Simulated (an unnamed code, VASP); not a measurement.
# GeF2 (1T-GeF2, 1 layer): VASP beside the unnamed code, part 2 of 2

Wanted: the spread between two codes on one cell, functional and k mesh. Of the first pair: The structure shown is the start of the unnamed-code relaxation below; VASP solves that cell, so the two are compared at the walk's first step.

VASP 6.6.1 and the unnamed code.

So far: Set-up; the unnamed code: relaxation, PBE; VASP: single point, PBE, start cell, pair 1.

### 3. VASP: single point, PBE, start cell, pair 1 (continued)

Level of this step: PBE; plane waves and PAW (F, Ge_d) (VASP).

Numbers of over 12 decimals in the logs are rounded to 6 here.

Parts of OUTCAR (step 3):

```text
ion  position               nearest neighbor table
   1  0.667  0.333  0.440-   3 1.73   3 1.73   3 1.73
   2  0.333  0.667  0.560-   3 1.73   3 1.73   3 1.73
   3  0.000  0.000  0.500-   1 1.73   1 1.73   1 1.73   2 1.73   2 1.73   2 1.73

  LATTYP: Found a hexagonal cell.
 ALAT       =     2.4130400000
 C/A-ratio  =     7.0663233929

 Subroutine GETGRP returns: Found 12 space group operations
 (whereof 12 operations were pure point group operations)

The static configuration has the point symmetry D_3d.

 Found     19 irreducible k-points:

   k-points           NKPTS =     19   k-points in BZ     NKDIM =     19   number of bands    NBANDS=     20

   dimension x,y,z NGX =    18 NGY =   18 NGZ =  128
   dimension x,y,z NGXF=    36 NGYF=   36 NGZF=  256

   ENCUT  =  520.0 eV  38.22 Ry    6.18 a.u.   4.49  4.49 31.70*2*pi/ulx,y,z

   NELECT =      28.0000    total number of electrons

 k-points in reciprocal lattice and weights: Automatic mesh
   0.00000000  0.00000000  0.00000000       0.007
   0.08333333 -0.00000000  0.00000000       0.042
   0.16666667 -0.00000000  0.00000000       0.042
   0.25000000 -0.00000000  0.00000000       0.042
   0.33333333 -0.00000000  0.00000000       0.042
   0.41666667  0.00000000  0.00000000       0.042
   0.50000000 -0.00000000  0.00000000       0.021
   0.08333333  0.08333333  0.00000000       0.042
   0.16666667  0.08333333  0.00000000       0.083
[...]
0.33333333  0.25000000  0.00000000       0.083
   0.33333333  0.33333333  0.00000000       0.014

 dipolmoment           0.000000      0.000000      0.000003 electrons x Angstroem

 average (electrostatic) potential at core
       1 -85.0583       2 -85.0582       3 -82.0408

 E-fermi :   2.9152

 k-point     1 :       0.0000    0.0000    0.0000
  band No.  band energies     occupation
    ...
     11      -9.4629      2.00000
     12      -9.0190      2.00000
     13      -9.0190      2.00000
     14      -1.5330      2.00000
     15       2.2561      2.00000
     16       3.0093      0.26446
     17       3.3542      0.00031
     18       4.4391      0.00000
     19       5.3759      0.00000
     20       6.8963      0.00000

 k-point     2 :       0.0833   -0.0000    0.0000
  band No.  band energies     occupation
    ...
     11      -9.6219      2.00000
     12      -9.4038      2.00000
     13      -9.0260      2.00000
     14      -1.1312      2.00000
     15       2.6261      1.99385
     16       3.2231      0.00423
     17       3.7209      0.00000
     18       4.6601      0.00000
     19       5.6017      0.00000
     20       7.0902      0.00000

 k-point     3 :       0.1667   -0.0000    0.0000
  band No.  band energies     occupation
    ...
     10     -10.3838      2.00000
     11     -10.1840      2.00000
     12     -10.0110      2.00000
     13      -9.0815      2.00000
     14      -0.2170      2.00000
     15       3.4630      0.00003
     16       3.8498      0.00000
     17       4.7882      0.00000
     18       5.3198      0.00000
     19       6.2604      0.00000
    ...

  Total       44.7606612     44.7606637     44.2694095      0.0000000      0.0000000      0.0000000
  in kB      834.0447614    834.0448090    824.8910560      0.0000000      0.0000000      0.0000000
  external PRESSURE =     830.9935421 kB  Pullay stress =       0.0000000 kB

  energy-cutoff  :      520.00
  volume of cell :       85.98
      direct lattice vectors                 reciprocal lattice vectors
     2.413040000  0.000000000  0.000000000     0.414415012  0.239262612  0.000000000
    -1.206520000  2.089754000  0.000000000     0.000000000  0.478525224  0.000000000
     0.000000000  0.000000000 17.051321000     0.000000000  0.000000000  0.058646483

 POSITION                                       TOTAL-FORCE (eV/Angst)
 -----------------------------------------------------------------------------------
      1.20652      0.69658      7.50000         0.000000      0.000000    -21.651929
      0.00000      1.39317      9.55132        -0.000000     -0.000000     21.651929
      0.00000      0.00000      8.52566         0.000000     -0.000000      0.000000
 -----------------------------------------------------------------------------------
    total drift:                               -0.000000      0.000000      0.001117

  FREE ENERGIE OF THE ION-ELECTRON SYSTEM (eV)
  ---------------------------------------------------
  free  energy   TOTEN  =         2.0391548597 eV

  energy  without entropy=        2.0491037017  energy(sigma->0) =        2.04412928

 vacuum level on the upper side and lower side of the slab         4.581         4.581

 total charge
# of ion       s       p       d       tot
------------------------------------------
    1        1.827   4.532   0.000   6.359
    2        1.827   4.532   0.000   6.359
    3        1.385   1.477  10.756  13.619
--------------------------------------------------
tot          5.039  10.542  10.756  26.337

[... 3 further parts left out ...]
```

### 4. Comparison

Known differences besides the potentials themselves: the cutoff is 420 eV in the unnamed code and 520 eV in VASP. Total energies have different zeros and are not compared.

Forces (eV/Å; atoms numbered as in POSCAR):

```csv
atom,"unnamed code x, y, z","VASP x, y, z"
F1,"0.000, 0.000, -21.388","0.000, 0.000, -21.652"
F2,"0.000, 0.000, 21.388","0.000, 0.000, 21.652"
Ge3,"0.000, 0.000, 0.000","0.000, 0.000, 0.000"
```

The forces differ by 125 meV/Å r.m.s., which is 1.2 % of the r.m.s. force of 10.207 eV/Å (both taken over all components). Where the cell holds vacuum, a pressure given here is an average over it and none of the material.

### 5. The unnamed code: relaxation, PBE

This run makes the geometry at which the two programs are then compared.

The structure compared here is the end of the unnamed-code relaxation.

This is the run of step 2 again, met here at its other cell.

### 6. VASP: single point, PBE, cell relaxed in part, pair 2

The same cell, functional, mesh and smearing now go to VASP, with its own data sets.

File INCAR:

```
SYSTEM = GeF2
PREC = Accurate
ENCUT = 600
EDIFF = 1E-06
NELM = 120
ISMEAR = -1
SIGMA = 0.05
LREAL = .FALSE.
ALGO = Normal
GGA = PE
NBANDS = 20
LORBIT = 11
LWAVE = .FALSE.
LCHARG = .FALSE.
ISIF = 2
LDIPOL = .TRUE.
IDIPOL = 3
DIPOL = 0.5 0.5 0.5
LVHAR = .TRUE.
LASPH = .TRUE.
GGA_COMPAT = .FALSE.
EFERMI = MIDGAP
NELMDL = -8
```

File POSCAR:

```
GeF2
1.0
    3.5875143015      0.0000000000      0.0000000000
   -1.7937571508      3.1068785216      0.0000000000
    0.0000000000      0.0000000000     17.0513208618
F Ge
2 1
Direct
    0.6666666667      0.3333333333      0.4425042970
    0.3333333333      0.6666666667      0.5574944052
    0.0000000000      0.0000000000      0.5000012977
```

File KPOINTS:

```
Automatic mesh
0
Gamma
12 12 1
0 0 0
```

The projector-augmented-wave data sets are F and Ge_d (PBE family, release 64).

Run with:

```bash
$ mpirun -np 1 vasp_std
```

Output:

```text
[... set-up lines as in an earlier step ...]
 entering main loop
       N       E                     dE             d eps       ncg     rms          rms(c)
DAV:   1     0.301450974151E+03    0.30145E+03   -0.14081E+04   816   0.176E+03
DAV:   2     0.281447158735E+02   -0.27331E+03   -0.26394E+03  1084   0.450E+02
DAV:   3    -0.143489843744E+02   -0.42494E+02   -0.42304E+02  1040   0.158E+02
DAV:   4    -0.154752483819E+02   -0.11263E+01   -0.11245E+01   868   0.336E+01
[...]
DAV:  20    -0.137283372134E+02   -0.43668E-05   -0.95041E-08   752   0.193E-03    0.240E-04
DAV:  21    -0.137283407336E+02   -0.35202E-05   -0.10598E-07   736   0.195E-03    0.171E-04
DAV:  22    -0.137283414770E+02   -0.74340E-06   -0.15742E-08   716   0.135E-03
   1 F= -.13728341E+02 E0= -.13728341E+02  d E =-.312898E-12
```

Parts of OUTCAR (step 6):

```text
  Total        0.0120006      0.0120006     -0.0894591     -0.0000000      0.0000000     -0.0000000
  in kB        0.1011663      0.1011663     -0.7541526     -0.0000000      0.0000000     -0.0000000
  external PRESSURE =      -0.1839400 kB  Pullay stress =       0.0000000 kB

 POSITION                                       TOTAL-FORCE (eV/Angst)
 -----------------------------------------------------------------------------------
      1.79376      1.03563      7.54528         0.000000     -0.000000     -0.007432
     -0.00000      2.07125      9.50602        -0.000000      0.000000      0.007432
      0.00000      0.00000      8.52568        -0.000000     -0.000000      0.000000
 -----------------------------------------------------------------------------------
    total drift:                               -0.000000     -0.000000      0.024204

  FREE ENERGIE OF THE ION-ELECTRON SYSTEM (eV)
  ---------------------------------------------------
  free  energy   TOTEN  =       -13.7283414770 eV

  energy  without entropy=      -13.7283414770  energy(sigma->0) =      -13.72834148

[... 1 part as in an earlier step ...]

[... 2 further parts left out ...]
[key lines of the parts left out:]
E-fermi :  -3.6349
```

### 7. Side by side

What differs besides the data sets and the points named for the pairs above, as far as they apply: the cutoff is 420 eV in the unnamed code and 600 eV in VASP; the unnamed code's pressure holds a Pulay correction, VASP's none. Total energies have different zeros and are not compared.

The two programs side by side:

```csv
quantity,unnamed code,VASP,difference
pressure (GPa),0.02,-0.02,+0.04
gap on the k mesh (eV),2.693,2.688,+0.005
```

The largest component of a force difference here is 10 meV/Å. A gap on the mesh is an upper bound, since the band edges may lie between its points. Where the cell holds vacuum, a pressure given here is an average over it and none of the material.

### 8. Summary of results

```yaml
r_m_s_force_difference_single_point_pbe_start_cell_pair_1: 1.2 % of the r.m.s. force
difference_in_gap_on_the_k_mesh_single_point_pbe_cell_relaxed_in_part_pair_2: 0.0049 eV
```

**Reading.** The r.m.s. force difference is 1.2 % of the r.m.s. force (single point, PBE, start cell, pair 1), within the 3 % picked in this series as the mark of a large difference. Such differences can come from data sets, numerical settings and the points named under the comparisons, not from the functional's error against experiment.

[Lines on the potential files, build, host, timing and source positions are cut from VASP's logs without a mark.]

[Logs are printed without paths, hosts, clocks, repeated set-up lines and the standing remarks that a program may print on its own settings, such as how far it seeks lower states.]

[Hosts, paths, dates, database ids (printed as entryN), source tags and the programs' standing remarks are cut or masked in the printed files.]

[VASP runs that did not converge can be left out without a line of their own.]
